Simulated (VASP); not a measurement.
**MgSe (space group Fm-3m): computed properties**

Method: LDA (Ceperley-Alder, Perdew-Zunger), VASP's LDA PAW potentials (set 64) (plane waves; VASP).

| Quantity | Value |
|---|---|
| space group | Fm-3m (225) |
| cell | a = b = c = 5.383 Å, α = β = γ = 90.00° |
| volume per atom | 19.50 Å³/atom |
| band gap (over mesh and band path) | 1.71 eV |
| smallest direct gap (over mesh and band path) | 2.66 eV |
| band-edge character without spin-orbit coupling | indirect, Γ to X |
| band gap with spin-orbit coupling | 1.57 eV |
| density | 4.40 g/cm³ |
| optical Γ-point spectrum | 200 (×3) cm⁻¹ |

```xyz
2
Lattice="0.0000 2.6916 2.6916 2.6916 0.0000 2.6916 2.6916 2.6916 0.0000" Properties=species:S:1:pos:R:3 pbc="T T T"
Mg     0.0000     0.0000     0.0000
Se     2.6916     2.6916     2.6916
```

The structure comes from a computed database's MgSe entry (Fm-3m); how it stands against other phases isn't given here. It was relaxed first. Symmetry was kept, so distortions that lower it aren't found.
